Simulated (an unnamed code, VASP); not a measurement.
**SnS2 (1T-SnS2 3 layers, AB): VASP beside the unnamed code**

Wanted: the spread between two codes on one cell, functional and k mesh. The structure shown is the start of the unnamed-code relaxation below; VASP solves that cell, so the two are compared at the walk's first step.

Program: the unnamed code. Level of theory: plane waves, with VASP 6.6.1 beside it; PBE with D3(BJ). Results are calculated unless marked as measured.

## 1. Starting point

The cell holds 9 atoms: 6 S and 3 Sn. Its edges and angles: a = 3.700 Å, b = 3.700 Å, c = 53.846 Å, α = 90.0°, β = 90.0°, γ = 120.0°. Vacuum lies along c.

## 2. The unnamed code: relaxation, PBE with D3(BJ)

The unnamed code runs on its default PAW (the set named soft_2) files.

The two programs are compared at the cell with which this relaxation starts, whose forces are those of its first step.

The input, input.yaml:

```yaml
crystal:
  lattice:
    - [3.7, 0.0, 0.0]
    - [-1.85, 3.204293994, 0.0]
    - [0.0, 0.0, 53.84550053]
  atoms:
    - { symbol: S, position: [0.6666666667, 0.3333333333, 0.3937190627] }
    - { symbol: Sn, position: [0.0, 0.0, 0.4105743879] }
    - { symbol: S, position: [0.3333333333, 0.6666666667, 0.4274297131] }
    - { symbol: S, position: [0.0, 0.0, 0.4831446748] }
    - { symbol: Sn, position: [0.3333333333, 0.6666666667, 0.5] }
    - { symbol: S, position: [0.6666666667, 0.3333333333, 0.5168553252] }
    - { symbol: S, position: [0.6666666667, 0.3333333333, 0.5725702869] }
    - { symbol: Sn, position: [0.0, 0.0, 0.5894256121] }
    - { symbol: S, position: [0.3333333333, 0.6666666667, 0.6062809373] }
  periodic: [true, true, false]
kpoints:
  mp_grid: { grid: [12, 12, 1] }
hamiltonian:
  xc: pbe
  dispersion: d3bj
scf:
  occupations: { method: fermi_dirac, width: 0.05 }
  convergence: { dr2_threshold: 1.0e-09 }
relax:
  f_tol: 0.004
  max_steps: 90
  cell: {}
output:
  write_potential: true
  write_density: true
  volumetric_format: npy
```

The run is started by

```
$ dft run input.yaml --threads 4 --pin off --max-ram 8192MiB --backend cpu --events-out ev --progress --plain --runs-dir out
```

Numbers of over 12 decimals in the logs are rounded to 6 here.

What it wrote:

```text
Warning: relax.cell: scf.convergence.dr2_threshold = 1e-9 eV is looser than the 1.95690676886e-10 eV advised for a relaxation that steers and ends on the stress (1e-10 eV for each atom of the cell: 9, times the square of relax.cell.stress_2d_tol = 0.05 N/m over 21.4 Å (the atoms' height at the walk's start and 5 Å past either face), 2.331e-2 GPa, over a crystal's default 0.05). What an SCF threshold leaves in a stress goes as its square root, and in the free energy as the threshold itself, and one threshold admits the most on a small cell: [figures from the program's tests cut] Set scf.convergence.dr2_threshold to 1.95690676886e-10 eV or tighter. [rest of the remark cut]
Engine: dft, aarch64-unknown-linux-gnu
Pseudopotentials: kind: paw
Pseudopotential: S, paw, valence charge 6, recommended cutoff 420 eV (normal), S.paw
Pseudopotential: Sn, paw, valence charge 14, recommended cutoff 420 eV (normal), Sn.paw
Functional definition: PBE
  parameter kappa = 0.804
  parameter beta = 0.066725
  exchange = pbe_x(kappa = kappa, mu = beta*pi^2/3)
  correlation = pbe_c(beta = beta)
Crystal: 9 atoms, lattice volume = 638.386 Å³
Basis set: ecut = 420 eV, 12527 PW (Γ), exchange–correlation on 50×50×720 points (8 copies of the dense FFT grid, shifted against one another)
Bands: 48, of which v1, the nominal top of the filled ones, is band 39 counted from 1 (38 counted from 0)
Symmetry: 6 space group operations
Space group: P3m1 (ITA 156), of the structure as read, at distance tolerance 8.6e-5 Å
k-points: 19 of 144 (time reversal used)
Non-local potential: S, projectors of the file, l = 0: 2, l = 1: 2, l = 2: 2
Non-local potential: Sn, projectors of the file, l = 0: 2, l = 1: 2, l = 2: 2, l = 3: 2
PAW form: soft (Blöchl's): semilocal exchange-correlation on the pseudo side does not see the compensation charge
PAW one-centre angular grid: S, 110 points (default); XC on 64 Gauss nodes
PAW one-centre angular grid: Sn, 590 points (default); XC on 64 Gauss nodes
Initial density: superposition of atomic densities (neutral atoms: chi_scale 0, normalization atom), corrected by the library's trained network
Initial wavefunctions: pseudopotential atomic-orbital guess
Functional: x = pbe(κ = 0.804, μ = 0.219515), c = pbe(β = 0.066725)
SCF iter   1: F=—  HF=-23480.264374 eV  |F-HF|=—  |Δ(HF+E_count)|=         —  Δρ=2.78e-3  dr2=6.44e-2  ethr=1.77e-3  ⟨swp⟩=22.6  Hψ=8030  notcnv=0  defer=13
preconditioner: auto → Resta (q_TF=auto, 1.922 Å⁻¹)  ε∞=1.6  [insulator: Δε(μ)=0.837 eV  Ē_g=16.493 eV  σ=0.050 eV  W_gap=1.00  n_scr=32 (ndim 8)  ℏωp=13.0 eV  f_vac=0.718  D(μ)=0.00/eV (n_scr^D=0)  ε∞_Penn≈1.6  vacuum switching on, ρ_ref=2.0e-2 e/Å³]
SCF iter   2: F=—  HF=-23480.239896 eV  |F-HF|=—  |Δ(HF+E_count)|=   2.45e-2  Δρ=9.90e-4  dr2=6.71e-3  ethr=8.25e-5  ⟨swp⟩=3.5  Hψ=2343  notcnv=0  defer=54
SCF iter   3: F=—  HF=-23480.240145 eV  |F-HF|=—  |Δ(HF+E_count)|=   2.49e-4  Δρ=4.87e-4  dr2=7.40e-3  ethr=8.61e-6  ⟨swp⟩=3.7  Hψ=2260  notcnv=0  defer=54
SCF iter   4: F=—  HF=-23480.239423 eV  |F-HF|=—  |Δ(HF+E_count)|=   7.22e-4  Δρ=2.53e-4  dr2=6.10e-4  ethr=8.61e-6  ⟨swp⟩=3.2  Hψ=1390  notcnv=0  defer=54
SCF iter   5: F=—  HF=-23480.239686 eV  |F-HF|=—  |Δ(HF+E_count)|=   2.63e-4  Δρ=8.80e-5  dr2=1.75e-4  ethr=7.82e-7  ⟨swp⟩=3.3  Hψ=1904  notcnv=0  defer=52
SCF iter   6: F=—  HF=-23480.239686 eV  |F-HF|=—  |Δ(HF+E_count)|=   1.16e-7  Δρ=4.04e-5  dr2=1.20e-5  ethr=2.25e-7  ⟨swp⟩=3.1  Hψ=1605  notcnv=0  defer=52
SCF iter   7: F=—  HF=-23480.239762 eV  |F-HF|=—  |Δ(HF+E_count)|=   7.63e-5  Δρ=1.41e-5  dr2=2.06e-6  ethr=1.54e-8  ⟨swp⟩=3.1  Hψ=2088  notcnv=0  defer=52
SCF iter   8: F=—  HF=-23480.239804 eV  |F-HF|=—  |Δ(HF+E_count)|=   4.12e-5  Δρ=5.82e-6  dr2=3.31e-7  ethr=2.64e-9  ⟨swp⟩=2.7  Hψ=1898  notcnv=0  defer=52
SCF iter   9: F=—  HF=-23480.239804 eV  |F-HF|=—  |Δ(HF+E_count)|=   1.02e-7  Δρ=1.76e-6  dr2=1.26e-7  ethr=4.24e-10  ⟨swp⟩=3.0  Hψ=1930  notcnv=0  defer=52
SCF iter  10: F=—  HF=-23480.239804 eV  |F-HF|=—  |Δ(HF+E_count)|=   1.04e-8  Δρ=7.37e-7  dr2=1.34e-8  ethr=1.62e-10  ⟨swp⟩=3.2  Hψ=1704  notcnv=0  defer=52
SCF iter  11: F=-23480.239804 eV  HF=-23480.239804 eV  |F-HF|=1.51e-9  |Δ(HF+E_count)|=   1.01e-8  Δρ=2.97e-7  dr2=8.09e-10  ethr=1.28e-12  ⟨swp⟩=11.7  Hψ=8880  notcnv=0
SCF 1 converged in 11 iterations: F = -23480.239804 eV  dr2 = 8.09e-10
[...]
preconditioner: auto → Resta (q_TF=auto, 1.928 Å⁻¹)  ε∞=1.7  [insulator: Δε(μ)=1.326 eV  Ē_g=15.502 eV  σ=0.050 eV  W_gap=1.00  n_scr=32 (ndim 8)  ℏωp=13.1 eV  f_vac=0.650  D(μ)=0.00/eV (n_scr^D=0)  ε∞_Penn≈1.7  vacuum switching on, ρ_ref=1.7e-2 e/Å³]
SCF iter   2: F=—  HF=-23490.848683 eV  |F-HF|=—  |Δ(HF+E_count)|=   3.66e-5  Δρ=7.18e-7  dr2=6.63e-9  ethr=5.52e-12  ⟨swp⟩=6.7  Hψ=4301  notcnv=0
SCF iter   3: F=—  HF=-23490.848683 eV  |F-HF|=—  |Δ(HF+E_count)|=  4.87e-10  Δρ=4.77e-7  dr2=1.14e-9  ethr=5.52e-12  ⟨swp⟩=2.1  Hψ=1180  notcnv=0
SCF iter   4: F=-23490.848683 eV  HF=-23490.848683 eV  |F-HF|=7.64e-11  |Δ(HF+E_count)|=  8.37e-11  Δρ=3.54e-7  dr2=5.37e-10  ethr=1.28e-12  ⟨swp⟩=17.7  Hψ=7941  notcnv=0
SCF 18 converged in 4 iterations: F = -23490.848683 eV  dr2 = 5.37e-10
relax step  18: F+E_penalty+E_count = -23490.84868295 eV  Δ(F+E_penalty+E_count) = +4.148e-5 eV  max|allowed force component| = 1.892e-4 eV/Å  Δτ_max = 0.0000 Å  P = -0.004 N/m  Ω = 625.634 Å³  fix = [c, alpha, beta]  reactions: c -0.000 N/m  stress off target by 3.68e-3 N/m on what of the cell is left free  SCF on the basis re-selected at this cell (its energy is not comparable with the rows above)  (4 SCF iters)
basis re-selected at this cell: Δ(F+E_penalty+E_count) = +4.148e-5 eV, ΔP = +0.000 N/m vs the last step (what re-selecting the basis moved, of the pressure what is left beyond the Pulay correction that the steps carried, after the strain that the cell walked since its last selection, with what the two solves' SCF thresholds leave and, on support functions, any second-order correction that the steps lacked; it is no m [...]
WARN: The output density's exchange-correlation potential varies sharply where the density is thin. Do not read a vacuum level from v_tot or v_xc, or from such a field of the output density. On a cell that repeats whose density bears no net charge and no dipole along the vacuum's axis use v_es (v_loc + v_h of the components); under efield.dipole_correction with no amplitude use v_es + v_field, which holds any externa [...]
SCF converged after 4 iterations
Free energy (F): -23490.848683 eV
Harris-Foulkes:  -23490.848683 eV  (|F-HF|=7.64e-11)
Internal energy: -23490.848683 eV  (E = F + TS)
E sigma→0 (E₀):  -23490.848683 eV
Entropy (-TS):   -0.000000 eV (-0.000 meV/atom)
Fermi energy:    -6.013162 eV
--- Per-component energies (eV) ---
  E_band       = -1377.934717
  E_kinetic    = 1200.893499
  E_local      = -356819.120713  (includes V_loc(G=0)·N_el)
  E_nonlocal   = 80.972730
  E_hartree    = 178044.969229
  E_xc         = -1723.666833
  E_vxc        = -805.596779  (∫ρ·V_xc dr)
  E_paw        = -16029.836042  (= ΣΔE_a)
  E_vpaw       = -1125.018538  (= ΣTr[D̂ρ^β])
  E_aug_tail   = 0.000008  (compensation charges beyond the density's cutoff)
  E_ewald      = 171757.453675
  E_disp       = -2.514237  (pairwise vdW)
  E_smearing   = -0.000000  (= −TS)
  E_closure    = 0.000000  (closes the sum)
  Σ components = -23490.848683   (vs F -23490.848683, Δ=0.00e0)
--- Forces (eV/Å), atoms counted from 1 ---
  atom   1  S      0.00000000    -0.00000000    -0.00018911
  atom   2  Sn    -0.00000000     0.00000000    -0.00011374
  atom   3  S      0.00000000     0.00000000    -0.00005292
  atom   4  S     -0.00000000    -0.00000000    -0.00000175
  atom   5  Sn     0.00000000     0.00000000     0.00007592
  atom   6  S      0.00000000     0.00000000     0.00008525
  atom   7  S      0.00000000    -0.00000000    -0.00000304
  atom   8  Sn    -0.00000000    -0.00000000     0.00007289
  atom   9  S      0.00000000     0.00000000     0.00012694
  max |Σ_I F_I| component: 4.38e-7 eV/Å
--- 2D stress c σ (N/m, compression-positive) ---
       -0.003684       0.000000      -0.000000
        0.000000      -0.003684      -0.000000
       -0.000000      -0.000000      -0.000000
  P = ½ c Tr σ = -0.0037 N/m
--- Band table (eV; the first three rows and the last of 19) ---
  k-point 0: bands = [... 35 lower, -6.8630, -6.8630, -6.8423, -6.8423, -4.5851, -4.2458, -3.8521, -2.9755, ... 5 higher]
  k-point 1: bands = [... 35 lower, -6.9740, -6.8538, -6.7947, -6.7677, -4.2214, -3.9711, -3.6992, -2.5794, ... 5 higher]
  k-point 2: bands = [... 35 lower, -6.9444, -6.8510, -6.7778, -6.7386, -3.8925, -3.8045, -3.7286, -2.1858, ... 5 higher]
  k-point 18: bands = [... 35 lower, -7.4760, -7.4351, -7.4270, -7.1429, -4.1240, -4.0933, -4.0747, -1.1499, ... 5 higher]
  the weakly bound empty levels are not read free of the cell's end (no_gap_told)
--- Relaxed structure (16 steps of the walk, 15 accepted, 2 SCFs on fresh bases) ---
  F+E_penalty+E_count = -23490.84868295 eV   max|allowed force component| = 1.892e-4 eV/Å   (the final SCF, on the basis selected at the relaxed cell)
  cell:  # Å, volume = 625.6338 Å³
    - [3.662858, 0.0, 0]
    - [-1.831429, 3.172128, 0]
    - [0, 0, 53.84550053]
  atoms:
    - { symbol: S, position: [0.666667, 0.333333, 0.358181] }
    - { symbol: Sn, position: [-2.676417454537126e-17, 0, 0.385727] }
    - { symbol: S, position: [0.333333, 0.666667, 0.413221] }
    - { symbol: S, position: [-1.580348987311121e-17, 0, 0.468473] }
    - { symbol: Sn, position: [0.333333, 0.666667, 0.495966] }
    - { symbol: S, position: [0.666667, 0.333333, 0.523493] }
    - { symbol: S, position: [0.666667, 0.333333, 0.590751] }
    - { symbol: Sn, position: [3.1109526857070696e-17, 0, 0.618308] }
    - { symbol: S, position: [0.333333, 0.666667, 0.645881] }
```

The job ended after 6.2 min (4 threads of Arm Neoverse V1, shared host; peak memory 1.3 GiB).

(Part 1 of 2 ends here.)

[Lines on the potential files, build, host, timing and source positions are cut from VASP's logs without a mark.]

[Logs are printed without paths, hosts, clocks, repeated set-up lines and the standing remarks that a program may print on its own settings, such as how far it seeks lower states.]

[Hosts, paths, dates, database ids (printed as entryN), source tags and the programs' standing remarks are cut or masked in the printed files.]

[VASP runs that did not converge can be left out without a line of their own.]
